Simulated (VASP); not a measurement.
Output of a VASP run:

### OUTCAR
```
 ion  position               nearest neighbor table
   1  0.000  0.000  0.000-   5 2.22   6 2.22   7 2.22   8 2.22
   2  0.750  0.250  0.500-   5 2.22   6 2.22   7 2.22   8 2.22
   3  0.250  0.750  0.500-   7 2.22   6 2.22   8 2.22   5 2.22
   4  0.500  0.500  0.000-   5 2.30   7 2.30   8 2.30   6 2.30
   5  0.629  0.628  0.513-   2 2.22   1 2.22   3 2.22   4 2.30
   6  0.115  0.116  0.487-   2 2.22   1 2.22   3 2.22   4 2.30
   7  0.372  0.885  0.001-   2 2.22   1 2.22   3 2.22   4 2.30
   8  0.884  0.371  0.999-   2 2.22   1 2.22   3 2.22   4 2.30
  LATTYP: Found a body centered tetragonal cell.
 ALAT       =     5.1677680000
 C/A-ratio  =     2.0031328806
 Subroutine PRICEL returns:
 Original cell was already a primitive cell.
 Subroutine GETGRP returns: Found  4 space group operations
The static configuration has the point symmetry S_4 .
The dynamic configuration has the point symmetry S_4 .
The overall configuration has the point symmetry S_4 .
 Subroutine INISYM returns: Found  4 space group operations
 Subroutine IBZKPT returns following result:
 Found     33 irreducible k-points:

 Following reciprocal coordinates:
            Coordinates               Weight
  0.000000  0.000000  0.000000      1.000000
  0.200000  0.000000  0.000000      4.000000
 -0.200000  0.000000  0.000000      4.000000
  0.400000  0.000000  0.000000      4.000000
 -0.400000  0.000000  0.000000      4.000000
  0.200000  0.200000  0.000000      4.000000
 -0.200000 -0.200000  0.000000      4.000000
  0.400000  0.200000  0.000000      4.000000
 -0.400000 -0.200000  0.000000      4.000000
 -0.400000 -0.200000 -0.400000      4.000000
  0.400000  0.200000  0.400000      4.000000
 -0.400000  0.200000  0.000000      4.000000
  0.400000 -0.200000  0.000000      4.000000
  0.400000 -0.200000 -0.200000      4.000000
 -0.400000  0.200000  0.200000      4.000000
 -0.200000  0.200000  0.000000      4.000000
  0.400000  0.400000  0.000000      4.000000
 -0.400000 -0.400000  0.000000      4.000000
 -0.400000  0.400000  0.000000      4.000000
  0.200000  0.200000  0.200000      4.000000
 -0.200000 -0.200000 -0.200000      4.000000
 -0.200000  0.200000  0.200000      4.000000
 -0.400000  0.400000  0.200000      4.000000
  0.400000 -0.400000  0.200000      4.000000
 -0.200000  0.400000  0.200000      4.000000
  0.200000 -0.400000 -0.200000      4.000000
 -0.400000 -0.400000  0.200000      4.000000
  0.400000  0.400000 -0.200000      4.000000
 -0.200000 -0.400000  0.200000      4.000000
  0.200000  0.400000 -0.200000      4.000000
 -0.200000 -0.200000  0.200000      2.000000
 -0.400000  0.400000  0.400000      4.000000
 -0.400000 -0.400000  0.400000      2.000000
   k-points           NKPTS =     33   k-points in BZ     NKDIM =     33   number of bands    NBANDS=     86
   number of dos      NEDOS =    301   number of ions     NIONS =      8
   total plane-waves  NPLWV =  46656
   dimension x,y,z NGX =    36 NGY =   36 NGZ =   36
   dimension x,y,z NGXF=    72 NGYF=   72 NGZF=   72
   ions per type =               2   1   1   4
   PREC   = accura    normal or accurate (medium, high low for compatibility)
   ISTART =      0    job   : 0-new  1-cont  2-samecut
   ICHARG =      2    charge: 1-file 2-atom 10-const
   ISPIN  =      1    spin polarized calculation?
   LNONCOLLINEAR =      T non collinear calculations
   LSORBIT =      T    spin-orbit coupling
   INIWAV =      1    electr: 0-lowe 1-rand  2-diag
   ENCUT  =  300.0 eV  22.05 Ry    4.70 a.u.   8.95  8.95  8.95*2*pi/ulx,y,z
   NELM   =    100;   NELMIN=  2; NELMDL= -5     # of ELM steps
   EDIFF  = 0.1E-05   stopping-criterion for ELM
   LREAL  =      F    real-space projection
   NLSPLINE    = F    spline interpolate recip. space projectors
   LMAXMIX     =    4 max onsite mixed and CHGCAR
   VOSKOWN=      0    Vosko Wilk Nusair interpolation
   EDIFFG = 0.1E-04   stopping-criterion for IOM
   NSW    =      0    number of steps for IOM
   NBLOCK =      1;   KBLOCK =      1    inner block; outer block
...
```

OSZICAR:
```
       N       E                     dE             d eps       ncg     rms          rms(c)
DAV:   1     0.719138917511E+03    0.71914E+03   -0.21646E+04  6792   0.199E+03
DAV:   2     0.119800746154E+03   -0.59934E+03   -0.56926E+03  5684   0.638E+02
DAV:   3    -0.199010820457E+02   -0.13970E+03   -0.13383E+03  6400   0.220E+02
DAV:   4    -0.347650827109E+02   -0.14864E+02   -0.14595E+02  7584   0.781E+01
DAV:   5    -0.354325322058E+02   -0.66745E+00   -0.66416E+00  8056   0.185E+01    0.216E+01
DAV:   6    -0.354480513746E+02   -0.15519E-01   -0.43825E+01  8418   0.118E+02    0.149E+01
DAV:   7    -0.324035685929E+02    0.30445E+01   -0.14500E+01  7832   0.103E+02    0.961E+00
DAV:   8    -0.329054804292E+02   -0.50191E+00   -0.67795E+00  8592   0.324E+01    0.520E+00
DAV:   9    -0.326583956687E+02    0.24708E+00   -0.18308E+00  7360   0.281E+01    0.981E-01
DAV:  10    -0.326665544045E+02   -0.81587E-02   -0.25447E-01  8208   0.109E+01    0.620E-01
DAV:  11    -0.326614521213E+02    0.51023E-02   -0.34326E-02  8392   0.467E+00    0.277E-01
DAV:  12    -0.326626395220E+02   -0.11874E-02   -0.19809E-02  9064   0.195E+00    0.206E-01
DAV:  13    -0.326624212744E+02    0.21825E-03   -0.45841E-03  8472   0.104E+00    0.111E-01
DAV:  14    -0.326624403314E+02   -0.19057E-04   -0.53996E-04  8536   0.187E-01    0.600E-02
DAV:  15    -0.326624705501E+02   -0.30219E-04   -0.35556E-05  8408   0.101E-01    0.475E-02
DAV:  16    -0.326624454878E+02    0.25062E-04   -0.74722E-05  8224   0.219E-01    0.182E-02
DAV:  17    -0.326624485615E+02   -0.30737E-05   -0.52407E-05  7976   0.725E-02    0.458E-03
DAV:  18    -0.326624485137E+02    0.47788E-07   -0.20160E-06  5088   0.206E-02
   1 F= -.32662449E+02 E0= -.32662416E+02  d E =-.660272E-04  mag=     0.0000     0.0000     0.0000
```

OUTCAR:
```
------------------------ aborting loop because EDIFF is reached ----------------------------------------
  FORCE on cell =-STRESS in cart. coord.  units (eV):
  Direction    XX          YY          ZZ          XY          YZ          ZX
  --------------------------------------------------------------------------------------
  Total        7.3808502      7.3808502      7.0102428      0.0000000     -0.0000000      0.0000000
  in kB       85.5516100     85.5516100     81.2558908      0.0000005     -0.0000000      0.0000000
  external PRESSURE =      84.1197036 kB  Pullay stress =       0.0000000 kB
  volume of cell :      138.23
      direct lattice vectors                 reciprocal lattice vectors
    -2.583884000  2.583884000  5.175863000     0.000000000  0.193507139  0.096602248
     2.583884000 -2.583884000  5.175863000     0.193507139  0.000000000  0.096602248
     2.583884000  2.583884000 -5.175863000     0.193507139  0.193507139  0.000000000
  FREE ENERGIE OF THE ION-ELECTRON SYSTEM (eV)
  ---------------------------------------------------
  free  energy   TOTEN  =       -32.6624485137 eV

  energy  without entropy=      -32.6623824865  energy(sigma->0) =      -32.66241550

 total charge

# of ion       s       p       d       tot
------------------------------------------
    1        0.415   0.470   9.253  10.138
    2        0.415   0.472   9.254  10.142
    3        0.578   0.621   9.811  11.010
    4        1.114   1.091  10.124  12.328
    5        1.325   2.426   0.000   3.751
    6        1.325   2.426   0.000   3.751
    7        1.325   2.426   0.000   3.751
    8        1.325   2.426   0.000   3.751
--------------------------------------------------
tot          7.821  12.358  38.442  58.622

 magnetization (x)

# of ion       s       p       d       tot
------------------------------------------
    1        0.000   0.000   0.000   0.000
    2        0.000   0.000   0.000   0.000
    3        0.000   0.000  -0.000  -0.000
    4        0.000   0.000   0.000   0.000
    5        0.000   0.000   0.000   0.000
    6       -0.000  -0.000   0.000  -0.000
    7        0.000   0.000   0.000   0.000
    8       -0.000  -0.000   0.000  -0.000
--------------------------------------------------
tot          0.000   0.000   0.000   0.000

 magnetization (y)

# of ion       s       p       d       tot
------------------------------------------
    1        0.000   0.000   0.000   0.000
    2        0.000  -0.000   0.000   0.000
    3        0.000   0.000   0.000   0.000
    4       -0.000   0.000   0.000  -0.000
    5       -0.000  -0.000   0.000  -0.000
    6        0.000   0.000   0.000   0.000
    7        0.000   0.000   0.000   0.000
    8       -0.000  -0.000   0.000  -0.000
--------------------------------------------------
tot         -0.000  -0.000   0.000   0.000

 magnetization (z)

# of ion       s       p       d       tot
------------------------------------------
    1        0.000   0.000  -0.000  -0.000
    2       -0.000  -0.000  -0.000  -0.000
    3        0.000   0.000  -0.000   0.000
...
```
(Selected blocks of OUTCAR.)

POSCAR:
```
ZnCu2GeS4
1
   -2.5838840000     2.5838840000     5.1758630000
    2.5838840000    -2.5838840000     5.1758630000
    2.5838840000     2.5838840000    -5.1758630000
Cu Zn Ge S
2 1 1 4
Direct
  0.0000000000   0.0000000000   0.0000000000
  0.7500000000   0.2500000000   0.5000000000
  0.2500000000   0.7500000000   0.5000000000
  0.5000000000   0.5000000000   0.0000000000
  0.6290000000   0.6280000000   0.5130000000
  0.1150000000   0.1160000000   0.4870000000
  0.3720000000   0.8850000000   0.0010000000
  0.8840000000   0.3710000000   0.9990000000
```

Problem. Reconstruct the remaining input files.

Solution. One answer among several that fit: the input of the run itself, PBE GGA with spin-orbit coupling, plane waves, VASP's PBE PAW potentials (set 64).

**INCAR**
```
SYSTEM = ZnCu2GeS4
PREC = Accurate
ENCUT = 300
EDIFF = 1E-6
NELM = 100
ALGO = Normal
LREAL = .FALSE.
LASPH = .TRUE.
ISMEAR = -1
SIGMA = 0.05
GGA = PE
LMAXMIX = 4
LWAVE = .FALSE.
LCHARG = .FALSE.
ISIF = 2
LSORBIT = .TRUE.
LNONCOLLINEAR = .TRUE.
MAGMOM = 0.0 0.0 0.0 0.0 0.0 0.0 0.0 0.0 0.0 0.0 0.0 0.0 0.0 0.0 0.0 0.0 0.0 0.0 0.0 0.0 0.0 0.0 0.0 0.0
GGA_COMPAT = .FALSE.
LORBIT = 11
```

### KPOINTS
```
Automatic mesh
0
Gamma
5 5 5
0 0 0
```

POTCAR, in this order: Cu Zn Ge_d S (PBE.64 set). Program: vasp_ncl.

At this cut-off the stress carries a Pulay error, which pulls relaxed volumes low.

The structure was generated: ZnCu2GeS4 was put into an ordered model structure, which need not be its known phase. The cell was not relaxed at this level. The run is one of a series of settings (GGA_COMPAT = .FALSE., LNONCOLLINEAR = .TRUE., LSORBIT = .TRUE., MAGMOM = 0.0 0.0 0.0 0.0 0.0 0.0 0.0 0.0 0.0 0.0 0.0 0.0 0.0 0.0 0.0 0.0 0.0 0.0 0.0 0.0 0.0 0.0 0.0 0.0, program vasp_ncl against the base run), some of them coarse on purpose.
